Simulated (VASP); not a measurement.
# Si (P6_3/mmc) in VASP: further runs

Runs on Si. Level: PBE. Tasks: relaxation of cell and atoms, single point.

All numbers are computed with VASP 6.6.1; they aren't measurements. Logs are shortened: lines on timing, memory, paths and dates and some standing lists are left out, and cuts for length are marked.

**1. The crystal as given**

Symmetry: P6_3/mmc, No. 194, hexagonal system. Conventional cell: a = 2.458 Å, b = 2.458 Å, c = 3.982 Å, α = 90.00°, β = 90.00°, γ = 120.00°. Si (site symmetry -6m2) has 12 Si at 2.44 to 2.46 Å as nearest neighbours.

This isn't the form of Si at room conditions, which is diamond.

**2. Relaxation of cell and atoms, PBE, target pressure 55 GPa, at which the enthalpy is minimised**

INCAR reads:

```
SYSTEM = Si
  PREC = Accurate
  ENCUT = 600
  EDIFF = 1E-6
  ISMEAR = -1
  SIGMA = 0.1
  LREAL = .FALSE.
  LASPH = .TRUE.
  NELM = 60
  ALGO = Normal
  ISIF = 3
  LWAVE = .FALSE.
  LCHARG = .FALSE.
  GGA = PE
  IBRION = 2
  NSW = 60
  EDIFFG = -0.005
  PSTRESS = 550.0
```

KPOINTS reads:

```
Automatic mesh
0
G
  17 17 9
  0 0 0
```

POSCAR reads:

```
Si
1.0
    2.4580144055      0.0000000000      0.0000000000
   -1.2290072028      2.1287029180      0.0000000000
    0.0000000000      0.0000000000      3.9819833369
Si
2
Direct
    0.3333333333      0.6666666667      0.2500000000
    0.6666666667      0.3333333333      0.7500000000
```

Potentials or basis: VASP PAW PBE potentials, release 64 (Si).

Started as:

```bash
$ cat potpaw_PBE.64/Si/POTCAR > POTCAR
$ mpirun -np 1 vasp_std > vasp.out
```

OUTCAR:

```text
SYSTEM = Si
   PREC = Accurate
   ENCUT = 600
   EDIFF = 1E-6
   ISMEAR = -1
   LREAL = .FALSE.
   LASPH = .TRUE.
   NELM = 60
   ISIF = 3
   GGA = PE
   IBRION = 2
   NSW = 60
   EDIFFG = -0.005
   PSTRESS = 550.0

 ion  position               nearest neighbor table
   1  0.333  0.667  0.250-   2 2.44   2 2.44   2 2.44   2 2.44   2 2.44   2 2.44
   2  0.667  0.333  0.750-   1 2.44   1 2.44   1 2.44   1 2.44   1 2.44   1 2.44

  LATTYP: Found a hexagonal cell.
 ALAT       =     2.4580144055
 C/A-ratio  =     1.6200000000

  Lattice vectors:

 A1 = (   2.4580144055,   0.0000000000,   0.0000000000)
 A2 = (  -1.2290072028,   2.1287029180,   0.0000000000)
 A3 = (   0.0000000000,   0.0000000000,   3.9819833369)

Analysis of symmetry for initial positions (statically):
=====================================================================
 Subroutine PRICEL returns:
 Original cell was already a primitive cell.

 Routine SETGRP: Setting up the symmetry group for a
 hexagonal supercell.

 Subroutine GETGRP returns: Found 24 space group operations
 (whereof 12 operations were pure point group operations)
 out of a pool of 24 trial point group operations.

The static configuration has the point symmetry D_3d.
 The point group associated with its full space group is D_6h.

Analysis of symmetry for dynamics (positions and initial velocities):
=====================================================================
 Subroutine PRICEL returns:
 Original cell was already a primitive cell.

 Routine SETGRP: Setting up the symmetry group for a
 hexagonal supercell.

 Subroutine GETGRP returns: Found 24 space group operations
 (whereof 12 operations were pure point group operations)
 out of a pool of 24 trial point group operations.

The dynamic configuration has the point symmetry D_3d.
 The point group associated with its full space group is D_6h.

 Subroutine INISYM returns: Found 24 space group operations
 (whereof 12 operations are pure point group operations),
 and found     1 'primitive' translations

----------------------------------------------------------------------------------------

                                     Primitive cell

  volume of cell :      20.8353

  direct lattice vectors                    reciprocal lattice vectors
     2.458014406  0.000000000  0.000000000     0.406832441  0.234884819  0.000000000
    -1.229007203  2.128702918  0.000000000     0.000000000  0.469769638  0.000000000
     0.000000000  0.000000000  3.981983337     0.000000000  0.000000000  0.251131136

  length of vectors
     2.458014406  2.458014405  3.981983337     0.469769638  0.469769638  0.251131136

  position of ions in fractional coordinates (direct lattice)
     0.333333333  0.666666667  0.250000000
     0.666666667  0.333333333  0.750000000

  ion indices of the primitive-cell ions
   primitive index   ion index
                 1           1
                 2           2

----------------------------------------------------------------------------------------

 KPOINTS: Automatic mesh

Automatic generation of k-mesh.
 Grid dimensions read from file:
 generate k-points for:   17   17    9

 Generating k-lattice:

  Cartesian coordinates                     Fractional coordinates (reciprocal lattice)
     0.023931320  0.013816754  0.000000000     0.058823529  0.000000000  0.000000000
     0.000000000  0.027633508  0.000000000     0.000000000  0.058823529  0.000000000
     0.000000000  0.000000000  0.027903460     0.000000000  0.000000000  0.111111111

  Length of vectors
     0.027633508  0.027633508  0.027903460

  Shift w.r.t. Gamma in fractional coordinates (k-lattice)
     0.000000000  0.000000000  0.000000000

 Subroutine IBZKPT returns following result:
 ===========================================

 Found    165 irreducible k-points:

 Following reciprocal coordinates:
            Coordinates               Weight
  0.000000  0.000000  0.000000      1.000000
  0.058824  0.000000  0.000000      6.000000
  0.117647  0.000000  0.000000      6.000000
  0.176471  0.000000  0.000000      6.000000
  0.235294  0.000000  0.000000      6.000000
  0.294118  0.000000  0.000000      6.000000
[... 16 lines left out ...]
  0.411765  0.117647  0.000000     12.000000
  0.176471  0.176471  0.000000      6.000000
 [... further k-points ...]
   k-points           NKPTS =    165   k-points in BZ     NKDIM =    165   number of bands    NBANDS=      8
   number of dos      NEDOS =    301   number of ions     NIONS =      2
   total plane-waves  NPLWV =  12800
   dimension x,y,z NGX =    20 NGY =   20 NGZ =   32
   dimension x,y,z NGXF=    40 NGYF=   40 NGZF=   64
   ions per type =               2
   NGX,Y,Z   is equivalent  to a cutoff of  13.53, 13.53, 13.36 a.u.
   NGXF,Y,Z  is equivalent  to a cutoff of  27.05, 27.05, 26.72 a.u.
 SYSTEM =  Si
   PREC   = accura    normal or accurate (medium, high low for compatibility)
   ISTART =      0    job   : 0-new  1-cont  2-samecut
   ICHARG =      2    charge: 1-file 2-atom 10-const
   ISPIN  =      1    spin polarized calculation?
   LNONCOLLINEAR =      F non collinear calculations
   LSORBIT =      F    spin-orbit coupling
   LASPH  =      T    aspherical Exc in radial PAW
   ENCUT  =  600.0 eV  44.10 Ry    6.64 a.u.   4.91  4.91  7.95*2*pi/ulx,y,z
   NELM   =     60;   NELMIN=  2; NELMDL= -5     # of ELM steps
   EDIFF  = 0.1E-05   stopping-criterion for ELM
   LREAL  =      F    real-space projection
   EDIFFG = -.5E-02   stopping-criterion for IOM
   NSW    =     60    number of steps for IOM
   IBRION =      2    ionic relax: 0-MD 1-quasi-New 2-CG
   NFREE  =      1    steps in history (QN), initial steepest desc. (CG)
   ISIF   =      3    stress and relaxation
   ISYM   =      2    0-nonsym 1-usesym 2-fastsym
   POTIM  = 0.5000    time-step for ionic-motion
   TEBEG  =    0.0;   TEEND  =   0.0 temperature during run
   PSTRESS=  550.0 pullay stress
   NELECT =       8.0000    total number of electrons
   NUPDOWN=      -1.0000    fix difference up-down
   EMIN   =  10.00;   EMAX   =-10.00  energy-range for DOS
   EFERMI =   0.00;   METHOD = LEGACY
   ISMEAR =    -1;   SIGMA  =   0.10  broadening in eV -4-tet -1-fermi 0-gaus
   EFERMI_NEDOS =   21; number of points for ismear=-14 and -15
   IALGO  =     38    algorithm
   IMIX   =      4    mixing-type and parameters
     AMIX     =   0.40;   BMIX     =  1.00
     AMIX_MAG =   1.60;   BMIX_MAG =  1.00
  volume/ion in A,a.u.               =      10.42        70.30
  Fermi-wavevector in a.u.,A,eV,Ry     =   1.189886  2.248558 19.263504  1.415828
  Thomas-Fermi vector in A             =   2.325983
   LORBIT       =      0    0 simple, 1 ext, 2 COOP (PROOUT), +10 PAW based schemes
   GGA     = PE    functional components
   LHFCALC =     F    Hartree Fock is set to
   AEXX    =    0.0000 exact exchange contribution
   IVDW    =     0    specifies the selected vdW correction
   LEPSILON=     F    determine dielectric tensor
   LRPA    =     F    only Hartree local field effects (RPA)
 conjugate gradient relaxation of ions
 non-spin polarized calculation
  energy-cutoff  :      600.00
  volume of cell :       20.84
 maximum number of plane-waves:       711
 NGX is ok and might be reduce to    20
   NGX =  9   NGY =  9   NGZ = 15

--------------------------------------- Ionic step        1  -------------------------------------------

 number of electron       8.0000000 magnetization

 Free energy of the ion-electron system (eV)
  ---------------------------------------------------
  ext. energy  EPLUGINS =         0.00000000
  ---------------------------------------------------
  free energy    TOTEN  =        -8.78300606 eV

  energy without entropy =       -8.76606109  energy(sigma->0) =       -8.77453357

------------------------ aborting loop because EDIFF is reached ----------------------------------------

  FORCE on cell =-STRESS in cart. coord.  units (eV):
  Direction    XX          YY          ZZ          XY          YZ          ZX
  --------------------------------------------------------------------------------------
  -------------------------------------------------------------------------------------
  Total        7.2486590      7.2486590      8.4013152     -0.0000000      0.0000000     -0.0000000
  in kB      557.4030435    557.4030435    646.0393120     -0.0000000      0.0000000     -0.0000000
  external PRESSURE =      36.9484663 kB  Pullay stress =     550.0000000 kB

 VOLUME and BASIS-vectors are now :
 -----------------------------------------------------------------------------
  energy-cutoff  :      600.00
  volume of cell :       20.84
      direct lattice vectors                 reciprocal lattice vectors
     2.458014406  0.000000000  0.000000000     0.406832441  0.234884819  0.000000000
    -1.229007203  2.128702918  0.000000000     0.000000000  0.469769638  0.000000000
     0.000000000  0.000000000  3.981983337     0.000000000  0.000000000  0.251131136
[... 274 lines left out ...]
  FREE ENERGIE OF THE ION-ELECTRON SYSTEM (eV)
  ---------------------------------------------------
  free  energy   TOTEN  =        -8.8736416436 eV

  energy  without entropy=       -8.8534376182  energy(sigma->0) =       -8.86353963

  enthalpy is  TOTEN    =        -1.6414714114 eV   P V=        7.2321702322

--------------------------------------- Ionic step        9  -------------------------------------------

 number of electron       8.0000000 magnetization

 Free energy of the ion-electron system (eV)
  ---------------------------------------------------
  ext. energy  EPLUGINS =         0.00000000
  ---------------------------------------------------
  free energy    TOTEN  =        -8.87135718 eV

  energy without entropy =       -8.85106356  energy(sigma->0) =       -8.86121037

 E-fermi :  14.8663     XC(G=0): -12.5260

 val. band max:       14.8485274482   @ k =   0.3529   0.1765   0.4444
 cond. band min:      14.8752804304   @ k =   0.3529   0.0588   0.2222
 fundamental gap:      0.0267529822
 Fermi energy:        14.8663189232

 k-point     1 :       0.0000    0.0000    0.0000
  band No.  band energies     occupation
      1      -2.7994      2.00000
      2       5.6113      2.00000
      3       5.9423      2.00000
      4      26.0906      0.00000
      5      26.0906      0.00000
      6      26.5156      0.00000
      7      26.5156      0.00000
      8      27.2582      0.00000

 k-point     2 :       0.0588    0.0000    0.0000
  band No.  band energies     occupation
      1      -2.6875      2.00000
      2       5.7155      2.00000
      3       6.0501      2.00000
      4      23.8734      0.00000
      5      24.7824      0.00000
      6      26.2667      0.00000
      7      28.0039      0.00000
      8      28.2095      0.00000
[... 221 lines left out ...]
 k-point    23 :       0.4118    0.1176    0.0000
  band No.  band energies     occupation
      1       4.5245      2.00000
      2       6.3158      2.00000
      3      12.4442      2.00000
      4      12.9366      2.00000
      5      14.2590      1.99540
      6      14.6089      1.85835
      7      16.7523      0.00000
      8      23.4888      0.00000

 k-point    24 :       0.1765    0.1765    0.0000
  band No.  band energies     occupation
      1       0.1969      2.00000
      2       8.4226      2.00000
      3       8.7128      2.00000
      4      14.6661      1.76208
      5      15.0363      0.30887
      6      21.8432      0.00000
      7      22.4556      0.00000
      8      23.5670      0.00000

 [... further k-points ...]
[... 5 lines left out ...]
  --------------------------------------------------------------------------------------
  -------------------------------------------------------------------------------------
  Total        7.2321641      7.2321641      7.2314905     -0.0000000      0.0000000      0.0000000
  in kB      550.1736342    550.1736342    550.1223926     -0.0000000      0.0000000      0.0000000
  external PRESSURE =       0.1565537 kB  Pullay stress =     550.0000000 kB

 VOLUME and BASIS-vectors are now :
 -----------------------------------------------------------------------------
  energy-cutoff  :      600.00
  volume of cell :       21.06
      direct lattice vectors                 reciprocal lattice vectors
     2.445443302 -0.000000000 -0.000000000     0.408923813  0.236092274 -0.000000000
    -1.222721651  2.117816023  0.000000000     0.000000000  0.472184547  0.000000000
     0.000000000 -0.000000000  4.066616828     0.000000000 -0.000000000  0.245904653

 POSITION                                       TOTAL-FORCE (eV/Angst)
 -----------------------------------------------------------------------------------
     -0.00000      1.41188      1.01665         0.000000     -0.000000     -0.000000
      1.22272      0.70594      3.04996        -0.000000      0.000000      0.000000
 -----------------------------------------------------------------------------------
    total drift:                               -0.000000      0.000000     -0.000000

  FREE ENERGIE OF THE ION-ELECTRON SYSTEM (eV)
  ---------------------------------------------------
  free  energy   TOTEN  =        -8.8713571795 eV

  energy  without entropy=       -8.8510635557  energy(sigma->0) =       -8.86121037

  enthalpy is  TOTEN    =        -1.6414755250 eV   P V=        7.2298816545

 reached required accuracy - stopping structural energy minimisation
```

Wall time 1.7 min (1 thread of AMD EPYC 7R43 (Zen 3), shared host); peak memory 0.12 GiB.

Results:

- Free energy: -8.8714 eV
- Relaxed volume: 10.53 Å³/atom
- Relaxed cell: a = 2.445 Å, b = 2.445 Å, c = 4.067 Å, α = 90.00°, β = 90.00°, γ = 120.00°
- Space group after relaxing (to 0.05 Å): P6_3/mmc (No. 194)
- Energy change on relaxing (the enthalpy is what falls): -44.2 meV/atom
- Ionic steps: 9
- Pressure after relaxing: 55.0 GPa
- Band gap on the k mesh: none (metal or under the smearing width)

The path:
| step | energy change (eV) | largest force (eV/Å) | pressure (GPa) | volume (Å³) |
| --- | --- | --- | --- | --- |
| 1 | 0.0000 | 0.0000 | 58.69 | 20.84 |
| 2 | -0.2495 | 0.0000 | 48.08 | 21.56 |
| 3 | -0.1280 | 0.0000 | 53.36 | 21.18 |
| 4 | -0.0640 | 0.0000 | 56.05 | 20.99 |
| 5 | -0.0775 | 0.0000 | 55.49 | 21.03 |
| 6 | -0.0965 | 0.0000 | 54.68 | 21.08 |
| 7 | -0.0909 | 0.0000 | 54.91 | 21.07 |
| 8 | -0.0906 | 0.0000 | 54.92 | 21.07 |
| 9 | -0.0884 | 0.0000 | 55.02 | 21.06 |

Final structure:
```
CELL_PARAMETERS angstrom
2.44544 0.00000 0.00000
-1.22272 2.11782 0.00000
0.00000 0.00000 4.06662
ATOMIC_POSITIONS crystal
Si 0.33333 0.66667 0.25000
Si 0.66667 0.33333 0.75000
```

Levels at points of the mesh, in eV from the Fermi level:
| k point | band 1 | band 2 | band 3 | band 4 | band 5 | band 6 | band 7 | band 8 |
| --- | --- | --- | --- | --- | --- | --- | --- | --- |
| (0.00, 0.00, 0.00) | -17.67 | -9.26 | -8.92 | 11.22 | 11.22 | 11.65 | 11.65 | 12.39 |

Caveat: the cell is relaxed towards a set pressure, so the enthalpy falls and the energy may rise.

(Part 1 of 2 ends here.)
